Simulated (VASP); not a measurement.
Method: PBE GGA with D3 dispersion (Becke-Johnson damping), VASP's PBE PAW potentials (set 64) (plane waves; VASP).

VASP input:

KPOINTS:
```
Automatic mesh
0
Gamma
10 10 6
0 0 0
```

POSCAR:
```
MnAs
1
    1.8181812062    -3.1491817684     0.0000000000
    1.8181812062     3.1491817684     0.0000000000
    0.0000000000     0.0000000000     5.4848005318
Mn As
2 2
Direct
  1.0000000000   0.0000000000   0.5000000000
  1.0000000000   0.0000000000   0.0000000000
  0.3333330000   0.6666670000   0.2500000000
  0.6666670000   0.3333330000   0.7500000000
```

INCAR:
```
ALGO = Normal
EDIFF = 1E-7
EDIFFG = -0.01
ENCUT = 520
GGA = PE
IBRION = 2
ISIF = 4
ISMEAR = 1
ISPIN = 2
IVDW = 12
LASPH = .True.
LCHARG = .False.
LMAXMIX = 4
LORBIT = 10
LREAL = .False.
LWAVE = .False.
MAGMOM = 2*2.8 2*-0.1
NELM = 100
NSW = 30
PREC = Accurate
SIGMA = 0.1
SYSTEM = MnAs
```

POTCAR, in this order: Mn_pv As (PBE.64 set). Program: vasp_std.

Output

**OSZICAR**
```
       N       E                     dE             d eps       ncg     rms          rms(c)
DAV:   1     0.347632098781E+03    0.34763E+03   -0.19726E+04  5808   0.156E+03
DAV:   2    -0.101178563186E+02   -0.35775E+03   -0.34549E+03  5664   0.438E+02
DAV:   3    -0.305034408568E+02   -0.20386E+02   -0.19783E+02  6858   0.110E+02
DAV:   4    -0.309481622860E+02   -0.44472E+00   -0.44269E+00  6108   0.153E+01
DAV:   5    -0.309539908107E+02   -0.58285E-02   -0.58266E-02  6412   0.205E+00    0.179E+01
DAV:   6    -0.320970731299E+02   -0.11431E+01   -0.42257E+01  5863   0.663E+01    0.212E+01
DAV:   7    -0.281891210650E+02    0.39080E+01   -0.16889E+01  5722   0.459E+01    0.527E+00
DAV:   8    -0.282805959971E+02   -0.91475E-01   -0.10790E+00  5780   0.552E+00    0.299E+00
DAV:   9    -0.282701603597E+02    0.10436E-01   -0.17289E-01  5964   0.355E+00    0.109E+00
DAV:  10    -0.282713837413E+02   -0.12234E-02   -0.18364E-02  5904   0.946E-01    0.586E-01
DAV:  11    -0.282717119230E+02   -0.32818E-03   -0.42279E-03  6200   0.562E-01    0.186E-01
DAV:  12    -0.282717607051E+02   -0.48782E-04   -0.50119E-04  6862   0.184E-01    0.509E-02
DAV:  13    -0.282717495089E+02    0.11196E-04   -0.73684E-05  6140   0.573E-02    0.264E-02
DAV:  14    -0.282717490898E+02    0.41915E-06   -0.16430E-05  6189   0.357E-02    0.796E-03
DAV:  15    -0.282717478895E+02    0.12003E-05   -0.15829E-06  5910   0.937E-03    0.349E-03
DAV:  16    -0.282717468036E+02    0.10858E-05   -0.23534E-07  4513   0.328E-03    0.157E-03
DAV:  17    -0.282717466187E+02    0.18493E-06   -0.52792E-08  2880   0.166E-03    0.519E-04
DAV:  18    -0.282717466956E+02   -0.76888E-07   -0.11285E-08  2855   0.874E-04
   1 F= -.29877554E+02 E0= -.29877562E+02  d E =-.298776E+02  mag=     5.5286
```

### OUTCAR
```
------------------------ aborting loop because EDIFF is reached ----------------------------------------
 Edisp (eV)   -1.60581
  FORCE on cell =-STRESS in cart. coord.  units (eV):
  Direction    XX          YY          ZZ          XY          YZ          ZX
  --------------------------------------------------------------------------------------
  Total      -1.27412    -1.27412    -1.29968     0.00000     0.00000     0.00000
  in kB     -32.50083   -32.50082   -33.15290     0.00000     0.00000     0.00000
  external pressure =      -32.72 kB  Pullay stress =        0.00 kB
  volume of cell :       62.81
      direct lattice vectors                 reciprocal lattice vectors
     1.818181206 -3.149181768  0.000000000     0.275000093 -0.158771401  0.000000000
     1.818181206  3.149181768  0.000000000     0.275000093  0.158771401  0.000000000
     0.000000000  0.000000000  5.484800532     0.000000000  0.000000000  0.182322036
 POSITION                                       TOTAL-FORCE (eV/Angst)
 -----------------------------------------------------------------------------------
      0.00000      0.00000      2.74240        -0.000000     -0.000000     -0.000000
      0.00000      0.00000      0.00000        -0.000000     -0.000000     -0.000000
      1.81818      1.04973      1.37120         0.000000      0.000000      0.000000
      1.81818     -1.04973      4.11360        -0.000000     -0.000000     -0.000000
 -----------------------------------------------------------------------------------
    total drift:                                0.000000      0.000000      0.000000
  FREE ENERGIE OF THE ION-ELECTRON SYSTEM (eV)
  ---------------------------------------------------
  free  energy   TOTEN  =       -29.8775538320 eV

  energy  without entropy=      -29.8775784227  energy(sigma->0) =      -29.87756203

 total charge

# of ion       s       p       d       tot
------------------------------------------
    1        0.294   6.274   5.129  11.697
    2        0.294   6.274   5.129  11.697
    3        1.214   1.543   0.064   2.821
    4        1.214   1.543   0.064   2.821
--------------------------------------------------
tot          3.016  15.633  10.387  29.036

 magnetization (x)

# of ion       s       p       d       tot
------------------------------------------
    1        0.030   0.024   2.781   2.835
    2        0.030   0.024   2.781   2.835
    3       -0.001  -0.121   0.007  -0.116
    4       -0.001  -0.121   0.007  -0.116
--------------------------------------------------
tot          0.058  -0.194   5.576   5.439

 reached required accuracy - stopping structural energy minimisation
```
(Selected blocks of OUTCAR.)

The compound is MnAs in the NiAs type structure. This cell is one point of a volume scan, at 1.03 of the reference volume.
